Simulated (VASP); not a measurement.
The cell holds one Rb (bcc) (111) slab, with vacuum along c, ions free to move until forces fall under 0.03 eV/Å, no reconstruction beyond this cell, dipole correction on.

Here is the system:

```xyz
6
Lattice="8.0220 0.0000 0.0000 -4.0110 6.9472 0.0000 0.0000 0.0000 24.8843" Properties=species:S:1:pos:R:3 pbc="T T T"
Rb     0.0000     4.6315     8.7249
Rb     0.0000     0.0000    10.1097
Rb     4.0110     2.3157    11.4226
Rb     0.0000     4.6315    13.4617
Rb     0.0000     0.0000    14.7746
Rb     4.0110     2.3157    16.1594
```

Method: PBE GGA, VASP's PBE PAW potentials (set 64) (plane waves; VASP). Run with 400 eV cut-off, 4×4×1 Γ-centred mesh, first-order Methfessel-Paxton smearing of 0.10 eV, potentials Rb_sv.

Slab and bulk use different k-meshes, so the surface energy is good to a few per cent at best.

```
Item                                                         Value
------------------------  ----------------------------------------
surface energy                                           0.10 J/m²
work function                                              2.14 eV
band gap (on the k-mesh)  none (metal, semimetal or under 0.01 eV)
```

The cell is a thin slab with vacuum, built from Rb (bcc): (111) face.
